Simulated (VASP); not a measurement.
# MgTl (P1) in VASP: a series of runs

MgTl is run at these levels: PBE; tasks: single point.

All numbers are computed with VASP 6.6.1; they aren't measurements. Logs are shortened: lines on timing, memory, paths and dates and some standing lists are left out, and cuts for length are marked.

### Step 1. The cell of the first run

The typed cell holds 8 atoms: a = 7.050 Å, b = 7.411 Å, c = 3.618 Å, α = 90.28°, β = 88.18°, γ = 90.83°.

### Step 2. Single point, PBE

File INCAR:

```
SYSTEM = MgTl
PREC = Accurate ; ENCUT = 520
EDIFF = 1E-6 ; ISMEAR = -1
SIGMA = 0.05 ; LREAL = .FALSE.
LASPH = .TRUE. ; NELM = 120
ALGO = Normal ; ISIF = 2
LWAVE = .FALSE. ; LCHARG = .FALSE.
GGA = PE ; NBANDS = 40
GGA_COMPAT = .FALSE.
```

File KPOINTS:

```
Automatic mesh
0
G
  2 2 4
  0 0 0
```

File POSCAR:

```
MgTl
1.0
    7.0490700000     -0.0520350000      0.1135730000
   -0.0520350000      7.4103630000     -0.0174140000
    0.0567870000     -0.0087070000      3.6170980000
Mg Tl
4 4
Direct
    0.9867260336      1.0075484628      0.0927483892
    0.0009176205      0.5119360997      0.0727670741
    0.4988636320      0.9918164990      0.0994507346
    0.5175490551      0.4776857057      0.0316772783
    0.2951413688      0.3548750177      0.5176317321
    0.2279708256      0.7634544103      0.4543300913
    0.7439248634      0.2484477945      0.4603438147
    0.7996743566      0.7050628425      0.5294068750
```

Potentials or basis: VASP PAW PBE potentials, release 64 (Mg, Tl_d).

Command:

```sh
> cat potpaw_PBE.64/Mg/POTCAR potpaw_PBE.64/Tl_d/POTCAR > POTCAR
> mpirun -np 1 vasp_std > vasp.out
```

OUTCAR:

```text
SYSTEM = MgTl
   PREC = Accurate
   ENCUT = 520
   EDIFF = 1E-6
   ISMEAR = -1
   LREAL = .FALSE.
   LASPH = .TRUE.
   NELM = 120
   ISIF = 2
   GGA = PE

 ion  position               nearest neighbor table
   1  0.987  0.008  0.093-   7 2.79   6 2.85   8 3.01   8 3.31   6 3.36   7 3.42   3 3.44   3 3.62
                             5 3.71
   2  0.001  0.512  0.073-   8 2.58   6 2.82   8 2.86   5 2.92   7 2.97   5 3.08   6 3.28   4 3.42
                             7 3.48   4 3.65
   3  0.499  0.992  0.099-   6 2.82   7 2.89   5 3.39   7 3.41   8 3.44   1 3.44   6 3.48   4 3.61
                             1 3.62   8 3.62   5 3.75
   4  0.518  0.478  0.032-   5 2.49   5 2.62   7 2.85   7 3.09   8 3.13   8 3.18   6 3.30   2 3.42
                             3 3.61   2 3.65   6 3.67
   5  0.295  0.355  0.518-   4 2.49   4 2.62   2 2.92   2 3.08   6 3.08   7 3.27   3 3.39   1 3.71
                             3 3.75   7 3.97
   6  0.228  0.763  0.454-   3 2.82   2 2.82   1 2.85   8 3.05   5 3.08   2 3.28   4 3.30   1 3.36
                             3 3.48   4 3.67   8 4.08
   7  0.744  0.248  0.460-   1 2.79   4 2.85   3 2.89   2 2.97   4 3.09   5 3.27   8 3.41   3 3.41
                             1 3.42   2 3.48   5 3.97   8 4.06
   8  0.800  0.705  0.529-   2 2.58   2 2.86   1 3.01   6 3.05   4 3.13   4 3.18   1 3.31   7 3.41
                             3 3.44   3 3.62   7 4.06   6 4.08

  LATTYP: Found a triclinic cell.
 ALAT       =     7.0501769008
 B/A-ratio  =     0.5131153826
 C/A-ratio  =     1.0511177599
 COS(alpha) =     0.0048666249
 COS(beta)  =     0.0144389467
 COS(gamma) =     0.0318201317

  Lattice vectors:

 A1 = (   7.0490700000,  -0.0520350000,   0.1135730000)
 A2 = (   0.0567870000,  -0.0087070000,   3.6170980000)
 A3 = (   0.0520350000,  -7.4103630000,   0.0174140000)

Analysis of symmetry for initial positions (statically):
=====================================================================
 Subroutine PRICEL returns:
 Original cell was already a primitive cell.

 Routine SETGRP: Setting up the symmetry group for a
 triclinic supercell.

 Subroutine GETGRP returns: Found  1 space group operations
 (whereof  1 operations were pure point group operations)
 out of a pool of  2 trial point group operations.

The static configuration has the point symmetry C_1 .

Analysis of symmetry for dynamics (positions and initial velocities):
=====================================================================
 Subroutine PRICEL returns:
 Original cell was already a primitive cell.

 Routine SETGRP: Setting up the symmetry group for a
 triclinic supercell.

 Subroutine GETGRP returns: Found  1 space group operations
 (whereof  1 operations were pure point group operations)
 out of a pool of  2 trial point group operations.

The dynamic configuration has the point symmetry C_1 .

 Subroutine INISYM returns: Found  1 space group operations
 (whereof  1 operations are pure point group operations),
 and found     1 'primitive' translations

----------------------------------------------------------------------------------------

                                     Primitive cell

  volume of cell :     188.8848

  direct lattice vectors                    reciprocal lattice vectors
     7.049070000 -0.052035000  0.113573000     0.141905859  0.000991222 -0.002225479
    -0.052035000  7.410363000 -0.017414000     0.000991222  0.134953843  0.000309296
     0.056787000 -0.008707000  3.617098000    -0.004450920  0.000618593  0.276536091

  length of vectors
     7.050176901  7.410566151  3.617554218     0.141926770  0.134957838  0.276572599

  position of ions in fractional coordinates (direct lattice)
     0.986726034  0.007548463  0.092748389
     0.000917620  0.511936100  0.072767074
     0.498863632  0.991816499  0.099450735
     0.517549055  0.477685706  0.031677278
     0.295141369  0.354875018  0.517631732
     0.227970826  0.763454410  0.454330091
     0.743924863  0.248447795  0.460343815
     0.799674357  0.705062842  0.529406875

  ion indices of the primitive-cell ions
   primitive index   ion index
                 1           1
                 2           2
                 3           3
                 4           4
                 5           5
                 6           6
                 7           7
                 8           8

----------------------------------------------------------------------------------------

 KPOINTS: Automatic mesh

Automatic generation of k-mesh.
 Grid dimensions read from file:
 generate k-points for:    2    2    4

 Generating k-lattice:

  Cartesian coordinates                     Fractional coordinates (reciprocal lattice)
     0.070952929  0.000495611 -0.001112740     0.500000000 -0.000000000  0.000000000
     0.000495611  0.067476921  0.000154648    -0.000000000  0.500000000 -0.000000000
    -0.001112730  0.000154648  0.069134023    -0.000000000  0.000000000  0.250000000

  Length of vectors
     0.070963385  0.067478919  0.069143150

  Shift w.r.t. Gamma in fractional coordinates (k-lattice)
     0.000000000  0.000000000  0.000000000

 Subroutine IBZKPT returns following result:
 ===========================================

 Found     12 irreducible k-points:

 Following reciprocal coordinates:
            Coordinates               Weight
  0.000000  0.000000  0.000000      1.000000
  0.500000  0.000000  0.000000      1.000000
  0.000000  0.500000  0.000000      1.000000
  0.500000  0.500000  0.000000      1.000000
 -0.000000  0.000000  0.250000      2.000000
  0.500000  0.000000  0.250000      2.000000
  0.000000  0.500000  0.250000      2.000000
  0.500000  0.500000  0.250000      2.000000
 -0.000000  0.000000  0.500000      1.000000
  0.500000  0.000000  0.500000      1.000000
  0.000000  0.500000  0.500000      1.000000
  0.500000  0.500000  0.500000      1.000000
   k-points           NKPTS =     12   k-points in BZ     NKDIM =     12   number of bands    NBANDS=     40
   number of dos      NEDOS =    301   number of ions     NIONS =      8
   total plane-waves  NPLWV =  84672
   dimension x,y,z NGX =    54 NGY =   56 NGZ =   28
   dimension x,y,z NGXF=   108 NGYF=  112 NGZF=   56
   ions per type =               4   4
   NGX,Y,Z   is equivalent  to a cutoff of  12.73, 12.56, 12.87 a.u.
   NGXF,Y,Z  is equivalent  to a cutoff of  25.47, 25.13, 25.73 a.u.
 SYSTEM =  MgTl
   PREC   = accura    normal or accurate (medium, high low for compatibility)
   ISTART =      0    job   : 0-new  1-cont  2-samecut
   ICHARG =      2    charge: 1-file 2-atom 10-const
   ISPIN  =      1    spin polarized calculation?
   LNONCOLLINEAR =      F non collinear calculations
   LSORBIT =      F    spin-orbit coupling
   LASPH  =      T    aspherical Exc in radial PAW
   ENCUT  =  520.0 eV  38.22 Ry    6.18 a.u.  13.11 13.78  6.73*2*pi/ulx,y,z
   NELM   =    120;   NELMIN=  2; NELMDL= -5     # of ELM steps
   EDIFF  = 0.1E-05   stopping-criterion for ELM
   LREAL  =      F    real-space projection
   EDIFFG = 0.1E-04   stopping-criterion for IOM
   NSW    =      0    number of steps for IOM
   IBRION =     -1    ionic relax: 0-MD 1-quasi-New 2-CG
   NFREE  =      0    steps in history (QN), initial steepest desc. (CG)
   ISIF   =      2    stress and relaxation
   ISYM   =      2    0-nonsym 1-usesym 2-fastsym
   POTIM  = 0.5000    time-step for ionic-motion
   TEBEG  =    0.0;   TEEND  =   0.0 temperature during run
   PSTRESS=    0.0 pullay stress
   NELECT =      60.0000    total number of electrons
   NUPDOWN=      -1.0000    fix difference up-down
   EMIN   =  10.00;   EMAX   =-10.00  energy-range for DOS
   EFERMI =   0.00;   METHOD = LEGACY
   ISMEAR =    -1;   SIGMA  =   0.05  broadening in eV -4-tet -1-fermi 0-gaus
   EFERMI_NEDOS =   21; number of points for ismear=-14 and -15
   IALGO  =     38    algorithm
   IMIX   =      4    mixing-type and parameters
     AMIX     =   0.40;   BMIX     =  1.00
     AMIX_MAG =   1.60;   BMIX_MAG =  1.00
  volume/ion in A,a.u.               =      23.61       159.33
  Fermi-wavevector in a.u.,A,eV,Ry     =   1.117017  2.110855 16.976341  1.247726
  Thomas-Fermi vector in A             =   2.253636
   LORBIT       =      0    0 simple, 1 ext, 2 COOP (PROOUT), +10 PAW based schemes
   GGA     = PE    functional components
   LHFCALC =     F    Hartree Fock is set to
   AEXX    =    0.0000 exact exchange contribution
   IVDW    =     0    specifies the selected vdW correction
   LEPSILON=     F    determine dielectric tensor
   LRPA    =     F    only Hartree local field effects (RPA)
 non-spin polarized calculation
  energy-cutoff  :      520.00
  volume of cell :      188.88
 maximum number of plane-waves:      5114
 NGX is ok and might be reduce to    54
   NGX = 27   NGY = 27   NGZ = 13

 number of electron      60.0000003 magnetization

 Free energy of the ion-electron system (eV)
  ---------------------------------------------------
  ext. energy  EPLUGINS =         0.00000000
  ---------------------------------------------------
  free energy    TOTEN  =       -12.62447307 eV

  energy without entropy =      -12.58988568  energy(sigma->0) =      -12.60717937

 E-fermi :   5.7759     XC(G=0):  -9.7371

 val. band max:        5.7539962085   @ k =   0.5000   0.5000   0.2500
 cond. band min:       5.8116801497   @ k =   0.0000   0.5000   0.0000
 fundamental gap:      0.0576839412
 Fermi energy:         5.7759173776

 k-point     1 :       0.0000    0.0000    0.0000
  band No.  band energies     occupation
      1      -6.5363      2.00000
      2      -6.5007      2.00000
      3      -6.4386      2.00000
      4      -6.4054      2.00000
      5      -6.3253      2.00000
      6      -6.2841      2.00000
[... 32 lines left out ...]
     39      11.2766      0.00000
     40      11.5333      0.00000

 k-point     2 :       0.5000    0.0000    0.0000
  band No.  band energies     occupation
      1      -6.5343      2.00000
      2      -6.4682      2.00000
      3      -6.4105      2.00000
      4      -6.3805      2.00000
      5      -6.3224      2.00000
      6      -6.2894      2.00000
[... 32 lines left out ...]
     39      10.7920      0.00000
     40      10.7972      0.00000

 k-point     3 :       0.0000    0.5000    0.0000
  band No.  band energies     occupation
      1      -6.5233      2.00000
      2      -6.4997      2.00000
      3      -6.4146      2.00000
      4      -6.4075      2.00000
      5      -6.3244      2.00000
      6      -6.2518      2.00000
[... 32 lines left out ...]
     39      11.1226      0.00000
     40      11.2782      0.00000

 k-point     4 :       0.5000    0.5000    0.0000
  band No.  band energies     occupation
      1      -6.5211      2.00000
      2      -6.4613      2.00000
      3      -6.4003      2.00000
      4      -6.3729      2.00000
      5      -6.3220      2.00000
      6      -6.2548      2.00000
[... 32 lines left out ...]
     39      10.8962      0.00000
     40      11.0874      0.00000
[... 256 lines left out ...]
     39      10.1434      0.00000
     40      10.2902      0.00000

 k-point    11 :       0.0000    0.5000    0.5000
  band No.  band energies     occupation
      1      -6.5299      2.00000
      2      -6.4765      2.00000
      3      -6.4218      2.00000
      4      -6.3739      2.00000
      5      -6.3660      2.00000
      6      -6.3270      2.00000
[... 32 lines left out ...]
     39       9.5670      0.00000
     40      10.2469      0.00000

 k-point    12 :       0.5000    0.5000    0.5000
  band No.  band energies     occupation
      1      -6.5118      2.00000
      2      -6.4516      2.00000
      3      -6.4195      2.00000
      4      -6.3611      2.00000
      5      -6.3360      2.00000
      6      -6.3224      2.00000
[... 32 lines left out ...]
     39       8.7175      0.00000
     40       8.9843      0.00000

------------------------ aborting loop because EDIFF is reached ----------------------------------------

  FORCE on cell =-STRESS in cart. coord.  units (eV):
  Direction    XX          YY          ZZ          XY          YZ          ZX
  --------------------------------------------------------------------------------------
  -------------------------------------------------------------------------------------
  Total       11.0666935      8.5635851      9.5178053      0.7317399     -0.1150251     -1.5524636
  in kB       93.8710099     72.6388942     80.7328764      6.2068373     -0.9756777    -13.1684618
  external PRESSURE =      82.4142601 kB  Pullay stress =       0.0000000 kB

 VOLUME and BASIS-vectors are now :
 -----------------------------------------------------------------------------
  energy-cutoff  :      520.00
  volume of cell :      188.88
      direct lattice vectors                 reciprocal lattice vectors
     7.049070000 -0.052035000  0.113573000     0.141905859  0.000991222 -0.002225479
    -0.052035000  7.410363000 -0.017414000     0.000991222  0.134953843  0.000309296
     0.056787000 -0.008707000  3.617098000    -0.004450920  0.000618593  0.276536091

 POSITION                                       TOTAL-FORCE (eV/Angst)
 -----------------------------------------------------------------------------------
      6.96038      0.00379      0.44741         0.244523      0.270463     -0.634579
     -0.01604      3.79295      0.25439         0.538767     -1.276296     -1.129121
      3.47056      7.32290      0.39911         0.133002     -0.033661     -0.481271
      3.62518      3.51262      0.16504         1.680791      1.630647     -0.786842
      2.09140      2.60989      1.89967        -1.918567     -1.755829      0.834764
      1.59306      5.64166      1.65595         0.827824      0.548399      0.593612
      5.25719      1.79837      1.74527         0.257343     -0.324709      0.723107
      5.63034      5.17855      1.99346        -1.763683      0.940987      0.880329
 -----------------------------------------------------------------------------------
    total drift:                               -0.000076      0.000446     -0.001117

  FREE ENERGIE OF THE ION-ELECTRON SYSTEM (eV)
  ---------------------------------------------------
  free  energy   TOTEN  =       -12.6244730670 eV

  energy  without entropy=      -12.5898856779  energy(sigma->0) =      -12.60717937
```

It took 2.6 min on 1 thread of Intel Xeon 8259CL, shared host; peak memory 0.31 GiB.

Results:

```yaml
Free_energy: -12.6245 eV
Pressure: 8.2 GPa
Largest_force: 2.731 eV/Å
Band_gap_on_the_k_mesh: zero (bands 30 and 31 overlap by 2.71 eV)
```

Forces in eV/Å, atoms in the order of the input:
```
Mg   0.245  0.270 -0.635
Mg   0.539 -1.276 -1.129
Mg   0.133 -0.034 -0.481
Mg   1.681  1.631 -0.787
Tl  -1.919 -1.756  0.835
Tl   0.828  0.548  0.594
Tl   0.257 -0.325  0.723
Tl  -1.764  0.941  0.880
```

Caveat: the k points lie up to 0.45 Å⁻¹ apart, too coarse for converged energies and pressures of a metal; spin-orbit coupling is left out, which moves the levels of the heavy elements; forces of over 1 eV/Å act on the atoms, so gaps and moduli don't describe the material at rest.

(Continued in part 2 of 2.)
